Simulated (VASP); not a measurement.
# Ta in VASP: notebook

One sheet, Ta, is run at these levels: PBE; tasks: single point.

All numbers are computed with VASP 6.6.1; they aren't measurements. Logs are shortened: lines on timing, memory, paths and dates and some standing lists are left out, and cuts for length are marked.

## 1. The sheet as given

The cell holds a sheet with vacuum, 1 atom: a = 2.597 Å, b = 2.597 Å, c = 14.000 Å, α = 90.00°, β = 90.00°, γ = 90.00°.

The cell was built by a generator and needn't be a form met in nature.

## 2. Single point, PBE

INCAR reads:

```
SYSTEM = Ta
PREC = Accurate
ENCUT = 520
EDIFF = 1E-6
ISMEAR = 0
SIGMA = 0.1
LREAL = .False.
LASPH = .True.
NELM = 100
ALGO = Normal
ISIF = 2
LWAVE = .False.
LCHARG = .False.
LDIPOL = .True.
IDIPOL = 3
DIPOL = 0.5 0.5 0.500
GGA = PE
NBANDS = 12
```

KPOINTS reads:

```
Automatic mesh
0
Gamma
  6 6 1
  0 0 0
```

POSCAR reads:

```
Ta
1.0
    2.5967290000      0.0000000000      0.0000000000
    0.0000000000      2.5967290000      0.0000000000
    0.0000000000      0.0000000000     14.0000000000
Ta
1
Direct
    0.5000000000      0.5000000000      0.5000000000
```

Potentials or basis: VASP PAW PBE potentials, release 64 (Ta_pv).

Command:

```bash
$ cat potpaw_PBE.64/Ta_pv/POTCAR > POTCAR
$ mpirun -np 1 vasp_std > vasp.out
```

OUTCAR:

```text
SYSTEM = Ta
   PREC = Accurate
   ENCUT = 520
   EDIFF = 1E-6
   ISMEAR = 0
   LREAL = .False.
   LASPH = .True.
   NELM = 100
   ISIF = 2
   GGA = PE

 ion  position               nearest neighbor table
   1  0.500  0.500  0.500-

  LATTYP: Found a simple tetragonal cell.
 ALAT       =     2.5967290000
 C/A-ratio  =     5.3913981782

  Lattice vectors:

 A1 = (   2.5967290000,   0.0000000000,   0.0000000000)
 A2 = (   0.0000000000,   2.5967290000,   0.0000000000)
 A3 = (   0.0000000000,   0.0000000000,  14.0000000000)

Analysis of symmetry for initial positions (statically):
=====================================================================
 Subroutine PRICEL returns:
 Original cell was already a primitive cell.

 Routine SETGRP: Setting up the symmetry group for a
 simple tetragonal supercell.

 Subroutine GETGRP returns: Found 16 space group operations
 (whereof 16 operations were pure point group operations)
 out of a pool of 16 trial point group operations.

The static configuration has the point symmetry D_4h.

Analysis of symmetry for dynamics (positions and initial velocities):
=====================================================================
 Subroutine PRICEL returns:
 Original cell was already a primitive cell.

 Routine SETGRP: Setting up the symmetry group for a
 simple tetragonal supercell.

 Subroutine GETGRP returns: Found 16 space group operations
 (whereof 16 operations were pure point group operations)
 out of a pool of 16 trial point group operations.

The dynamic configuration has the point symmetry D_4h.

 Subroutine INISYM returns: Found 16 space group operations
 (whereof 16 operations are pure point group operations),
 and found     1 'primitive' translations

----------------------------------------------------------------------------------------

                                     Primitive cell

  volume of cell :      94.4020

  direct lattice vectors                    reciprocal lattice vectors
     2.596729000  0.000000000  0.000000000     0.385099870  0.000000000  0.000000000
     0.000000000  2.596729000  0.000000000     0.000000000  0.385099870  0.000000000
     0.000000000  0.000000000 14.000000000     0.000000000  0.000000000  0.071428571

  length of vectors
     2.596729000  2.596729000 14.000000000     0.385099870  0.385099870  0.071428571

  position of ions in fractional coordinates (direct lattice)
     0.500000000  0.500000000  0.500000000

  ion indices of the primitive-cell ions
   primitive index   ion index
                 1           1

----------------------------------------------------------------------------------------

 KPOINTS: Automatic mesh

Automatic generation of k-mesh.
 Grid dimensions read from file:
 generate k-points for:    6    6    1

 Generating k-lattice:

  Cartesian coordinates                     Fractional coordinates (reciprocal lattice)
     0.064183312  0.000000000  0.000000000     0.166666667  0.000000000  0.000000000
     0.000000000  0.064183312  0.000000000     0.000000000  0.166666667  0.000000000
     0.000000000  0.000000000  0.071428571     0.000000000  0.000000000  1.000000000

  Length of vectors
     0.064183312  0.064183312  0.071428571

  Shift w.r.t. Gamma in fractional coordinates (k-lattice)
     0.000000000  0.000000000  0.000000000

 Subroutine IBZKPT returns following result:
 ===========================================

 Found     10 irreducible k-points:

 Following reciprocal coordinates:
            Coordinates               Weight
  0.000000  0.000000  0.000000      1.000000
  0.166667  0.000000  0.000000      4.000000
  0.333333  0.000000  0.000000      4.000000
  0.500000  0.000000  0.000000      2.000000
  0.166667  0.166667  0.000000      4.000000
  0.333333  0.166667  0.000000      8.000000
  0.500000  0.166667  0.000000      4.000000
  0.333333  0.333333  0.000000      4.000000
  0.500000  0.333333  0.000000      4.000000
  0.500000  0.500000  0.000000      1.000000
   k-points           NKPTS =     10   k-points in BZ     NKDIM =     10   number of bands    NBANDS=     12
   number of dos      NEDOS =    301   number of ions     NIONS =      1
   total plane-waves  NPLWV =  43200
   dimension x,y,z NGX =    20 NGY =   20 NGZ =  108
   dimension x,y,z NGXF=    40 NGYF=   40 NGZF=  216
   ions per type =               1
   NGX,Y,Z   is equivalent  to a cutoff of  12.80, 12.80, 12.82 a.u.
   NGXF,Y,Z  is equivalent  to a cutoff of  25.61, 25.61, 25.65 a.u.
 SYSTEM =  Ta
   PREC   = accura    normal or accurate (medium, high low for compatibility)
   ISTART =      0    job   : 0-new  1-cont  2-samecut
   ICHARG =      2    charge: 1-file 2-atom 10-const
   ISPIN  =      1    spin polarized calculation?
   LNONCOLLINEAR =      F non collinear calculations
   LSORBIT =      F    spin-orbit coupling
   LASPH  =      T    aspherical Exc in radial PAW
   ENCUT  =  520.0 eV  38.22 Ry    6.18 a.u.   4.83  4.83 26.03*2*pi/ulx,y,z
   NELM   =    100;   NELMIN=  2; NELMDL= -5     # of ELM steps
   EDIFF  = 0.1E-05   stopping-criterion for ELM
   LREAL  =      F    real-space projection
   EDIFFG = 0.1E-04   stopping-criterion for IOM
   NSW    =      0    number of steps for IOM
   IBRION =     -1    ionic relax: 0-MD 1-quasi-New 2-CG
   NFREE  =      0    steps in history (QN), initial steepest desc. (CG)
   ISIF   =      2    stress and relaxation
   ISYM   =      2    0-nonsym 1-usesym 2-fastsym
   POTIM  = 0.5000    time-step for ionic-motion
   TEBEG  =    0.0;   TEEND  =   0.0 temperature during run
   PSTRESS=    0.0 pullay stress
   NELECT =      11.0000    total number of electrons
   NUPDOWN=      -1.0000    fix difference up-down
   EMIN   =  10.00;   EMAX   =-10.00  energy-range for DOS
   EFERMI =   0.00;   METHOD = LEGACY
   ISMEAR =     0;   SIGMA  =   0.10  broadening in eV -4-tet -1-fermi 0-gaus
   EFERMI_NEDOS =   21; number of points for ismear=-14 and -15
   IALGO  =     38    algorithm
   IMIX   =      4    mixing-type and parameters
     AMIX     =   0.40;   BMIX     =  1.00
     AMIX_MAG =   1.60;   BMIX_MAG =  1.00
  volume/ion in A,a.u.               =      94.40       637.06
  Fermi-wavevector in a.u.,A,eV,Ry     =   0.799611  1.511045  8.699257  0.639377
  Thomas-Fermi vector in A             =   1.906748
   LORBIT       =      0    0 simple, 1 ext, 2 COOP (PROOUT), +10 PAW based schemes
   GGA     = PE    functional components
   LHFCALC =     F    Hartree Fock is set to
   AEXX    =    0.0000 exact exchange contribution
   IVDW    =     0    specifies the selected vdW correction
   LEPSILON=     F    determine dielectric tensor
   LRPA    =     F    only Hartree local field effects (RPA)
 non-spin polarized calculation
 Gauss-broadening in eV      SIGMA  =   0.10
  energy-cutoff  :      520.00
  volume of cell :       94.40
 maximum number of plane-waves:      2566
 NGX is ok and might be reduce to    20
   NGX =  9   NGY =  9   NGZ = 53

 number of electron      11.0000003 magnetization

 dipolmoment           0.000000      0.000000      0.000000 electrons x Angstroem

 Free energy of the ion-electron system (eV)
  ---------------------------------------------------
  ext. energy  EPLUGINS =         0.00000000
  ---------------------------------------------------
  free energy    TOTEN  =        -8.92488398 eV

  energy without entropy =       -8.90381753  energy(sigma->0) =       -8.91435076

 E-fermi :  -2.7519     XC(G=0):  -3.7920

 val. band max:       -2.8323966103   @ k =   0.1667   0.1667   0.0000
 cond. band min:      -2.7378761025   @ k =   0.1667   0.0000   0.0000
 fundamental gap:      0.0945205078
 Fermi energy:        -2.7518666835

 k-point     1 :       0.0000    0.0000    0.0000
  band No.  band energies     occupation
      1     -37.1502      2.00000
      2     -35.9405      2.00000
      3     -35.9405      2.00000
      4      -8.5334      2.00000
      5      -5.5109      2.00000
      6      -3.7452      2.00000
      7      -2.2861      0.00000
      8       1.6885      0.00000
      9       1.9440      0.00000
     10       1.9440      0.00000
     11       2.5293      0.00000
     12       3.5386      0.00000

 k-point     2 :       0.1667    0.0000    0.0000
  band No.  band energies     occupation
      1     -37.0960      2.00000
      2     -36.4333      2.00000
      3     -35.8984      2.00000
      4      -7.5479      2.00000
      5      -4.5501      2.00000
      6      -3.1699      2.00000
      7      -2.7379      0.84316
      8       1.0943      0.00000
      9       2.1291      0.00000
     10       2.2789      0.00000
     11       3.2466      0.00000
     12       3.4992      0.00000

 k-point     3 :       0.3333    0.0000    0.0000
  band No.  band energies     occupation
      1     -37.3366      2.00000
      2     -36.9859      2.00000
      3     -35.8130      2.00000
      4      -5.9528      2.00000
      5      -4.1571      2.00000
      6      -2.7197      0.64912
      7      -1.0029      0.00000
      8       1.1431      0.00000
      9       1.9079      0.00000
     10       2.5241      0.00000
     11       4.0117      0.00000
     12       5.2864      0.00000
[... 76 lines left out ...]
 k-point     9 :       0.5000    0.3333    0.0000
  band No.  band energies     occupation
      1     -37.5610      2.00000
      2     -37.0953      2.00000
      3     -36.7785      2.00000
      4      -5.8868      2.00000
      5      -3.6083      2.00000
      6      -2.1670      0.00000
      7      -0.1866      0.00000
      8       1.6092      0.00000
      9       4.5403      0.00000
     10       7.2055      0.00000
     11       7.5860      0.00000
     12       8.3063      0.00000

 k-point    10 :       0.5000    0.5000    0.0000
  band No.  band energies     occupation
      1     -37.4948      2.00000
      2     -37.4948      2.00000
      3     -36.7270      2.00000
      4      -6.8229      2.00000
      5      -3.0517      1.99998
      6      -3.0517      1.99998
      7       0.4199      0.00000
      8       5.8070      0.00000
      9       5.8070      0.00000
     10       7.1426      0.00000
     11       7.7603      0.00000
     12       9.2359      0.00000

------------------------ aborting loop because EDIFF is reached ----------------------------------------

 vacuum level on the upper side and lower side of the slab       (xc-potential included)        -0.182        -0.182

  FORCE on cell =-STRESS in cart. coord.  units (eV):
  Direction    XX          YY          ZZ          XY          YZ          ZX
  --------------------------------------------------------------------------------------
  -------------------------------------------------------------------------------------
  Total        0.5279944      0.5279944     -0.0053318      0.0000000      0.0000000      0.0000000
  in kB        8.9610433      8.9610433     -0.0904908      0.0000000      0.0000000      0.0000000
  external PRESSURE =       5.9438653 kB  Pullay stress =       0.0000000 kB

 VOLUME and BASIS-vectors are now :
 -----------------------------------------------------------------------------
  energy-cutoff  :      520.00
  volume of cell :       94.40
      direct lattice vectors                 reciprocal lattice vectors
     2.596729000  0.000000000  0.000000000     0.385099870  0.000000000  0.000000000
     0.000000000  2.596729000  0.000000000     0.000000000  0.385099870  0.000000000
     0.000000000  0.000000000 14.000000000     0.000000000  0.000000000  0.071428571

 POSITION                                       TOTAL-FORCE (eV/Angst)
 -----------------------------------------------------------------------------------
      1.29836      1.29836      7.00000         0.000000      0.000000      0.000000
 -----------------------------------------------------------------------------------
    total drift:                               -0.000000      0.000000      0.000000

  FREE ENERGIE OF THE ION-ELECTRON SYSTEM (eV)
  ---------------------------------------------------
  free  energy   TOTEN  =        -8.9248839807 eV

  energy  without entropy=       -8.9038175337  energy(sigma->0) =       -8.91435076

 vacuum level on the upper side and lower side of the slab         2.051         2.051
```

Run time: 23 s. Hardware: 1 thread of AMD EPYC 7R13, shared host; peak memory 0.16 GiB.

What came out:

| Item | Value |
| --- | --- |
| Free energy | -8.9249 eV |
| Band gap on the k mesh | none (metal or under the smearing width) |

Caveat: the k mesh is coarse (spacing up to 0.40 Å⁻¹), so the values aren't converged.

## 3. Single point, PBE

This run uses another cell than the first one, of 160.31 Å³/atom, 1.698 times its volume.

INCAR reads:

```
SYSTEM = Ta
PREC = Accurate
ENCUT = 520
EDIFF = 1E-6
ISMEAR = 0
SIGMA = 0.1
LREAL = .FALSE.
LASPH = .TRUE.
NELM = 80
ALGO = Normal
ISIF = 2
LWAVE = .FALSE.
LCHARG = .FALSE.
LDIPOL = .TRUE.
IDIPOL = 3
DIPOL = 0.5 0.5 0.294
GGA = PE
NBANDS = 12
```

KPOINTS reads:

```
Automatic mesh
0
G
  22 22 1
  0 0 0
```

POSCAR reads:

```
Ta
1.0
    2.5952990315      0.0000000000      0.0000000000
    0.0000000000      2.5952990315      0.0000000000
    0.0000000000      0.0000000000     23.8000000000
Ta
1
Direct
    0.5000000000      0.5000000000      0.2941176471
```

Potentials or basis: VASP PAW PBE potentials, release 64 (Ta_pv).

Command:

```bash
$ cat potpaw_PBE.64/Ta_pv/POTCAR > POTCAR
$ mpirun -np 1 vasp_std > vasp.out
```

Wall time 4.7 min (1 thread of AMD EPYC 7R13, shared host); peak memory 0.31 GiB.

Results (log left out):

```
Free energy            : -8.9672 eV
Band gap on the k mesh : none (metal or under the smearing width)
```

Levels at points of the mesh, in eV from the Fermi level:
```tsv
k point	band 2	band 3	band 4	band 5	band 6	band 7	band 8	band 9
(0.00, 0.00, 0.00)	-33.32	-33.32	-5.92	-2.92	-1.05	0.42	4.54	4.62
(0.50, 0.00, 0.00)	-34.23	-33.14	-2.57	-2.22	1.24	2.20	2.90	5.42
(0.50, 0.50, 0.00)	-34.88	-34.02	-4.25	-0.39	-0.39	3.14	8.49	8.49
```

## 4. Single point, PBE

This run uses another cell than the first one, of 162.80 Å³/atom, 1.725 times its volume.

INCAR reads:

```
SYSTEM = Ta
PREC     = Accurate       ! precision mode
ENCUT    = 520            ! plane-wave cutoff, eV
EDIFF    = 1E-6           ! SCF threshold, eV
ISMEAR   = 0              ! smearing method
SIGMA    = 0.1            ! smearing width, eV
LREAL    = .False.        ! projectors in reciprocal space
LASPH    = .True.         ! aspherical terms in the spheres
NELM     = 100            ! most SCF steps
ALGO     = Normal         ! electronic algorithm
ISIF     = 2              ! what is computed and relaxed
LWAVE    = .False.        ! write WAVECAR
LCHARG   = .True.         ! write CHGCAR
LDIPOL   = .True.       
IDIPOL   = 3            
DIPOL    = 0.5 0.5 0.294
GGA      = PE             ! functional
LELF     = .True.         ! ELF
LVHAR    = .True.       
LVACPOTAV= .True.       
NBANDS   = 12             ! bands
```

KPOINTS reads:

```
Automatic mesh
0
Gamma
  22 22 1
  0 0 0
```

POSCAR reads:

```
Ta
1.0
    2.6154095793      0.0000000000      0.0000000000
    0.0000000000      2.6154095793      0.0000000000
    0.0000000000      0.0000000000     23.8000000000
Ta
1
Direct
    0.5000000000      0.5000000000      0.2941176471
```

Command:

```bash
$ cat potpaw_PBE.64/Ta_pv/POTCAR > POTCAR
$ mpirun -np 1 vasp_std > vasp.out
```

Wall time 4.3 min (1 thread of AMD EPYC 7R13, shared host); peak memory 0.31 GiB.

The run converged. Its results:

```yaml
Free_energy: -8.9636 eV
Band_gap_on_the_k_mesh: none (metal or under the smearing width)
Work_function_of_the_upper_face: 4.90 eV
Work_function_of_the_lower_face: 4.90 eV
```

Levels at points of the mesh, in eV from the Fermi level:
| k point | band 1 | band 2 | band 3 | band 4 | band 5 | band 6 | band 7 | band 8 | band 9 | band 10 |
| --- | --- | --- | --- | --- | --- | --- | --- | --- | --- | --- |
| (0.00, 0.00, 0.00) | -34.48 | -33.39 | -33.39 | -5.88 | -2.84 | -1.01 | 0.43 | 4.49 | 4.49 | 4.52 |
| (0.50, 0.00, 0.00) | -35.10 | -34.28 | -33.23 | -2.56 | -2.14 | 1.21 | 2.11 | 2.84 | 5.26 | 5.95 |
| (0.50, 0.50, 0.00) | -34.86 | -34.86 | -34.09 | -4.11 | -0.37 | -0.37 | 3.04 | 8.28 | 8.28 | 9.76 |

The run has no spin-orbit coupling, so splittings on Ta are missing.

## 5. The runs side by side

```tsv
cell	k mesh	mesh quality	gap on the mesh (eV)
P4/mmm, 94.4 Å³/atom	6 × 6 × 1	coarse	none
P4/mmm, 160.31 Å³/atom	22 × 22 × 1	not flagged	none
P4/mmm, 162.8 Å³/atom	22 × 22 × 1	not flagged	none
```

Alike in all rows: task single point; level PBE; potentials or basis VASP PAW PBE potentials, release 64 (Ta_pv); no spin polarisation; cutoff (eV) 520; smearing gaussian 0.1 eV.

Caveats: some runs use coarse meshes.

Total energies depend on the potentials used, so only differences within one code and one set of settings carry meaning.
